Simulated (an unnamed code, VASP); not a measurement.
# CsPbCl3: VASP beside the unnamed code, part 2 of 2

Aim: how closely do two programs agree when they are given the same cell, functional and k mesh? The cell is generated by rule, not measured, and may not be a known phase. The cell is taken from a series of runs on this material, whose earlier steps may have relaxed, scaled, displaced or heated it; both programs get it as it stands.

VASP 6.6.1 and the unnamed code.

So far: The structure; the unnamed code: relaxation of cell and atoms, PBEsol.

## (3) VASP: relaxation of cell and atoms, PBEsol

Level of this step: PBEsol; plane waves and PAW (Cs_sv, Pb_d, Cl); invented cell (VASP).

The same cell, functional and mesh now go to VASP, with its own data sets.

Lines of VASP's logs that name or quote its potential files are left out.

INCAR reads:

```
SYSTEM = CsPbCl3
PREC = Accurate
ENCUT = 500
EDIFF = 1E-07
NELM = 120
ISMEAR = 0
SIGMA = 0.01
LREAL = .FALSE.
ALGO = Normal
GGA = PS
NBANDS = 54
LORBIT = 11
LWAVE = .FALSE.
LCHARG = .FALSE.
ISIF = 3
IBRION = 2
NSW = 80
EDIFFG = -0.005
LASPH = .TRUE.
GGA_COMPAT = .FALSE.
NELMIN = 4
EFERMI = MIDGAP
KPAR = 2
```

POSCAR reads:

```
CsPbCl3
1.0
   -3.8875140000      3.8875140000      5.6922220000
    3.8875140000     -3.8875140000      5.6922220000
    3.8875140000      3.8875140000     -5.6922220000
Cs Pb Cl
2 2 6
Direct
    0.7604084513      0.2395915487      0.5000000000
    0.2395915487      0.7604084513      0.5000000000
    0.0000000000      0.0000000000      0.0000000000
    0.5000000000      0.5000000000      0.0000000000
    0.8137469087      0.3137469087      0.1274938174
    0.1862530913      0.6862530913      0.8725061826
    0.2299919692      0.2299919692      0.9599839383
    0.7700080308      0.7700080308      0.0400160617
    0.3264582014      0.1989643840      0.5000000000
    0.6735417986      0.8010356160      0.5000000000
```

KPOINTS reads:

```
Automatic mesh
0
Gamma
6 6 6
0 0 0
```

The projector-augmented-wave data sets are Cs_sv, Pb_d and Cl (PBE family, release 64).

The run is started by

```bash
$ mpirun -np 2 vasp_std
```

Numbers of over 12 decimals in the logs are rounded to 6 here.

The program printed:

```text
[banner, memory and clock lines left out]
running    2 mpi-ranks, on    1 nodes
 distrk:  each k-point on    1 cores,    2 groups
 distr:  one band on    1 cores,    1 groups

 POSCAR found type information on POSCAR CsPbCl
 POSCAR found :  3 types and      10 ions
|                                                                             |
|               ----> ADVICE to this user running VASP <----                  |
|                                                                             |
|     You enforced a specific xc type in the INCAR file but a different       |
|     [... a line on the potential file left out ...]
|     I HOPE YOU KNOW WHAT YOU ARE DOING!                                     |
|                                                                             |

 LDA part: xc-table for (Slater+PW92), standard interpolation
 POSCAR, INCAR and KPOINTS ok, starting setup
 FFT: planning ... GRIDC
 FFT: planning ... GRID_SOFT
 FFT: planning ... GRID
 WAVECAR not read
 entering main loop
       N       E                     dE             d eps       ncg     rms          rms(c)
DAV:   1     0.859554703308E+03    0.85955E+03   -0.37218E+04  7344   0.143E+03
DAV:   2     0.945381507121E+02   -0.76502E+03   -0.73319E+03  8612   0.349E+02
DAV:   3    -0.329317206590E+02   -0.12747E+03   -0.12628E+03  9622   0.164E+02
DAV:   4    -0.382059451795E+02   -0.52742E+01   -0.52556E+01  9536   0.402E+01
DAV:   5    -0.384289607313E+02   -0.22302E+00   -0.22287E+00  9978   0.753E+00    0.719E+00
DAV:   6    -0.369516187277E+02    0.14773E+01   -0.27278E+00 10224   0.143E+01    0.459E+00
DAV:   7    -0.368864641251E+02    0.65155E-01   -0.12287E+00 11426   0.512E+00    0.226E+00
DAV:   8    -0.369086293122E+02   -0.22165E-01   -0.17947E-01 11364   0.250E+00    0.419E-01
DAV:   9    -0.369066578751E+02    0.19714E-02   -0.32195E-02 11538   0.117E+00    0.172E-01
DAV:  10    -0.369076857712E+02   -0.10279E-02   -0.38159E-03  8868   0.249E-01    0.969E-02
DAV:  11    -0.369082307889E+02   -0.54502E-03   -0.66263E-04 10076   0.162E-01    0.201E-02
DAV:  12    -0.369082644886E+02   -0.33700E-04   -0.80272E-05 11712   0.450E-02    0.898E-03
DAV:  13    -0.369082712309E+02   -0.67423E-05   -0.13276E-05  8544   0.135E-02    0.383E-03
DAV:  14    -0.369082716511E+02   -0.42022E-06   -0.10877E-06  8986   0.576E-03    0.190E-03
DAV:  15    -0.369082720081E+02   -0.35700E-06   -0.76298E-07  7816   0.550E-03    0.673E-04
DAV:  16    -0.369082720510E+02   -0.42854E-07   -0.53424E-08  5524   0.130E-03
   1 F= -.36908272E+02 E0= -.36908272E+02  d E =-.369083E+02
[... from here on, the cycles between the ionic steps are left out ...]
   2 F= -.36908666E+02 E0= -.36908666E+02  d E =-.393463E-03
   3 F= -.36908761E+02 E0= -.36908761E+02  d E =-.488851E-03
   4 F= -.36908854E+02 E0= -.36908854E+02  d E =-.930250E-04
   5 F= -.36908933E+02 E0= -.36908933E+02  d E =-.172458E-03
   6 F= -.36909012E+02 E0= -.36909012E+02  d E =-.786413E-04
   7 F= -.36909202E+02 E0= -.36909202E+02  d E =-.268884E-03
   8 F= -.36909378E+02 E0= -.36909378E+02  d E =-.445004E-03
   9 F= -.36909385E+02 E0= -.36909385E+02  d E =-.451511E-03
  10 F= -.36909489E+02 E0= -.36909489E+02  d E =-.104430E-03
  11 F= -.36909569E+02 E0= -.36909569E+02  d E =-.183989E-03
 curvature:  -6.01 expect dE=-0.278E-03 dE for cont linesearch -0.336E-06
 trial: gam= 0.69513 g(F)=  0.479E-05 g(S)=  0.414E-04 ort = 0.268E-05 (trialstep = 0.283E+01)
 search vector abs. value=  0.112E-03
 bond charge predicted
       N       E                     dE             d eps       ncg     rms          rms(c)
DAV:   1    -0.369100630546E+02   -0.49415E-03   -0.96971E-02  7506   0.144E+00    0.183E-01
DAV:   2    -0.369099026524E+02    0.16040E-03   -0.68317E-03 10252   0.461E-01    0.865E-02
DAV:   3    -0.369096866770E+02    0.21598E-03   -0.32475E-04 10948   0.118E-01    0.485E-02
DAV:   4    -0.369096320871E+02    0.54590E-04   -0.14346E-04 11248   0.732E-02    0.143E-02
DAV:   5    -0.369096333408E+02   -0.12537E-05   -0.22066E-05 10064   0.264E-02    0.803E-03
DAV:   6    -0.369096339232E+02   -0.58235E-06   -0.14717E-06  9506   0.723E-03    0.336E-03
DAV:   7    -0.369096343748E+02   -0.45167E-06   -0.24194E-07  7124   0.353E-03    0.705E-04
DAV:   8    -0.369096344138E+02   -0.38981E-07   -0.39462E-08  4878   0.167E-03
  12 F= -.36909634E+02 E0= -.36909634E+02  d E =-.655537E-04
 trial-energy change:   -0.000066  1 .order   -0.000067   -0.000136    0.000003
 step:   2.7661(harm=  2.7685)  dis= 0.00173  next Energy=   -36.909634 (dE=-0.656E-04)
 reached required accuracy - stopping structural energy minimisation
```

OUTCAR, selected parts (step 3):

```text
ion  position               nearest neighbor table
   1  0.760  0.240  0.500-
   2  0.240  0.760  0.500-
   3  0.000  0.000  0.000-   5 2.84   6 2.84   9 2.84  10 2.84   7 2.85   8 2.85
   4  0.500  0.500  0.000-   5 2.84   6 2.84  10 2.84   9 2.84   7 2.85   8 2.85
   5  0.814  0.314  0.127-   3 2.84   4 2.84
   6  0.186  0.686  0.873-   3 2.84   4 2.84
   7  0.230  0.230  0.960-   4 2.85   3 2.85
   8  0.770  0.770  0.040-   4 2.85   3 2.85
   9  0.326  0.199  0.500-   4 2.84   3 2.84
  10  0.674  0.801  0.500-   3 2.84   4 2.84

  LATTYP: Found a body centered tetragonal cell.
 ALAT       =     7.7750280000
 C/A-ratio  =     1.4642318973

 Subroutine GETGRP returns: Found  4 space group operations
 (whereof  2 operations were pure point group operations)

The static configuration has the point symmetry S_2 .
 The point group associated with its full space group is C_2h.

 Found     68 irreducible k-points:

   k-points           NKPTS =     68   k-points in BZ     NKDIM =     68   number of bands    NBANDS=     54

   dimension x,y,z NGX =    60 NGY =   60 NGZ =   60
   dimension x,y,z NGXF=   120 NGYF=  120 NGZF=  120

   ENCUT  =  500.0 eV  36.75 Ry    6.06 a.u.  14.43 14.43 14.43*2*pi/ulx,y,z

   NELECT =      88.0000    total number of electrons

 k-points in reciprocal lattice and weights: Automatic mesh
   0.00000000  0.00000000  0.00000000       0.005
   0.16666667 -0.00000000  0.00000000       0.019
  -0.00000000  0.16666667  0.00000000       0.019
   0.33333333  0.00000000 -0.00000000       0.019
   0.00000000  0.33333333 -0.00000000       0.019
   0.50000000  0.00000000 -0.00000000       0.009
   0.00000000  0.50000000 -0.00000000       0.009
   0.16666667  0.16666667  0.00000000       0.019
  -0.00000000  0.33333333 -0.16666667       0.009
[...]
-0.33333333 -0.33333333  0.33333333       0.009
   0.50000000  0.50000000  0.50000000       0.005

 average (electrostatic) potential at core
       1 -48.6749       2 -48.6749       3 -95.1779       4 -95.1779       5 -93.4879
       6 -93.4879       7 -93.5373       8 -93.5373       9 -93.4826      10 -93.4826

 E-fermi :   2.4648

 k-point     1 :       0.0000    0.0000    0.0000
  band No.  band energies     occupation
    ...
     40      -0.6714      2.00000
     41      -0.5816      2.00000
     42      -0.5386      2.00000
     43      -0.5046      2.00000
     44       1.4101      2.00000
     45       3.5195      0.00000
     46       3.7494      0.00000
     47       3.7598      0.00000
     48       5.3082      0.00000
     49       6.0971      0.00000
    ...

 k-point     2 :       0.1667   -0.0000    0.0000
  band No.  band energies     occupation
    ...
     40      -0.6791      2.00000
     41      -0.5815      2.00000
     42      -0.5622      2.00000
     43      -0.4415      2.00000
     44       1.0582      2.00000
     45       3.8186      0.00000
     46       3.9657      0.00000
     47       4.0586      0.00000
     48       5.5047      0.00000
     49       6.2057      0.00000
    ...

 k-point     3 :      -0.0000    0.1667    0.0000
  band No.  band energies     occupation
    ...
     40      -0.6900      2.00000
     41      -0.5886      2.00000
     42      -0.5662      2.00000
     43      -0.4413      2.00000
     44       1.0764      2.00000
     45       3.8240      0.00000
     46       3.9702      0.00000
     47       4.0541      0.00000
     48       5.4924      0.00000
     49       6.2181      0.00000
    ...

  Total        0.0236459      0.0236459      0.0307478     -0.0112974      0.0001039     -0.0001038
  in kB        0.1101262      0.1101262      0.1432018     -0.0526154      0.0004838     -0.0004835
  external PRESSURE =       0.1211514 kB  Pullay stress =       0.0000000 kB

  energy-cutoff  :      500.00
  volume of cell :      344.01
      direct lattice vectors                 reciprocal lattice vectors
    -3.905943972  3.905943972  5.684596080     0.000236256  0.128264106  0.087944752
     3.887681633 -3.887681633  5.659593215     0.128546906 -0.000046544  0.088357871
     3.900170787  3.881908449 -5.672094648     0.128500362  0.128500362  0.000000000

 POSITION                                       TOTAL-FORCE (eV/Angst)
 -----------------------------------------------------------------------------------
     -0.08409      3.97513      2.84212         0.001233     -0.001233      0.000975
      3.96600     -0.07496      2.82998        -0.001233      0.001233     -0.000975
      3.88768     -3.88768      5.65959         0.000000     -0.000000     -0.000000
     -0.00913      0.00913      5.67209         0.000000     -0.000000     -0.000000
     -1.47845      2.43663      5.67835        -0.000091     -0.000091      0.000000
      5.36036      1.46354     -0.00625         0.000091      0.000091     -0.000000
      3.74853      3.73940     -2.83605        -0.002611     -0.002611      0.000000
      0.13337      0.16077      8.50814         0.002611      0.002611     -0.000000
      1.46515      2.42589      0.15291         0.001723     -0.001723     -0.001633
      2.41676      1.47428      5.51918        -0.001723      0.001723      0.001633
 -----------------------------------------------------------------------------------
    total drift:                                0.000000      0.000000      0.000000

  FREE ENERGIE OF THE ION-ELECTRON SYSTEM (eV)
  ---------------------------------------------------
  free  energy   TOTEN  =       -36.9096344138 eV

  energy  without entropy=      -36.9096344138  energy(sigma->0) =      -36.90963441

 reached required accuracy - stopping structural energy minimisation

 total charge
# of ion       s       p       d       tot
------------------------------------------
    1        1.843   4.700   0.021   6.564
    2        1.843   4.700   0.021   6.564
    3        1.506   0.429   9.854  11.790
    4        1.506   0.429   9.854  11.790
    5        1.590   3.501   0.000   5.091
    6        1.590   3.501   0.000   5.091
    7        1.589   3.498   0.000   5.087
    8        1.589   3.498   0.000   5.087
    9        1.590   3.501   0.000   5.091
   10        1.590   3.501   0.000   5.091
--------------------------------------------------
tot         16.236  31.258  19.750  67.244

[... 3 further parts left out ...]
```

The run keeps the 4 symmetry operations of its start, so it cannot find a distortion of lower symmetry.

## (4) Side by side

Known differences besides the potentials themselves: fixed occupations in the unnamed code, narrow Gaussian smearing in VASP; the cutoff is 420 eV in the unnamed code and 500 eV in VASP; the unnamed code makes its cores anew for this functional, VASP keeps those of its PBE data sets; the unnamed code adds a Pulay correction to the stress that steers its cell, VASP none. Total energies have different zeros and are not compared.

Compared:

| quantity | unnamed code | VASP | difference |
| --- | --- | --- | --- |
| volume (Å³) | 344.73 | 344.01 | +0.21 % |
| edge a after relaxation, in the typed setting (Å) | 7.936 | 7.926 | +0.11 % |
| edge b after relaxation, in the typed setting (Å) | 7.889 | 7.890 | -0.02 % |
| edge c after relaxation, in the typed setting (Å) | 7.904 | 7.903 | +0.02 % |

## (5) Results

- difference in volume (relaxation of cell and atoms, PBEsol): 0.21 %

The difference in volume is 0.21 % (relaxation of cell and atoms, PBEsol), within the 1.2 % picked in this series as the mark of a large difference, as far as the stopping tolerances let one tell. Such differences can come from data sets, numerical settings and the points named under the comparisons, not from the functional's error against experiment.

[Lines on the potential files, build, host, timing and source positions are cut from VASP's logs without a mark.]

[Logs are printed without paths, hosts, clocks, repeated set-up lines and the standing remarks that a program may print on its own settings, such as how far it seeks lower states.]

[Hosts, paths, dates, database ids (printed as entryN), source tags and the programs' standing remarks are cut or masked in the printed files.]

[VASP runs that did not converge can be left out without a line of their own.]
